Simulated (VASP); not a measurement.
Here is the system:

```
InPS4
1.0
   -2.86359     2.86359     4.53970
    2.86359    -2.86359     4.53970
    2.86359     2.86359    -4.53970
In P S
1 1 4
Direct
  0.00000   0.00000   0.00000
  0.75000   0.25000   0.50000
  0.10133   0.56364   0.92689
  0.43636   0.36325   0.53769
  0.63675   0.17444   0.07311
  0.82556   0.89867   0.46231
```

The numbers are results of PBEsol GGA, VASP's PBE PAW potentials (set 64) (plane waves; VASP), not measurements. Settings: 300 eV cut-off, 6×6×6 Γ-centred mesh, Fermi-Dirac smearing of 0.050 eV, potentials In_d P S.

Unless said otherwise, spin-orbit coupling is left out, though it shifts the bands of the heavy elements here.

Question: Predict the energy per atom (σ→0), largest force, band gap (on the k-mesh) with the smallest direct gap where there is one.

Answer: 
band gap (on the k-mesh): 2.34 eV
smallest direct gap (on the k-mesh): 2.45 eV
energy per atom (σ→0): -4.756 eV/atom
largest force: 0.166 eV/Å

The structure comes from a computed database's InPS4 entry (I-4); how it stands against other phases isn't given here. The cell was not relaxed at this level.
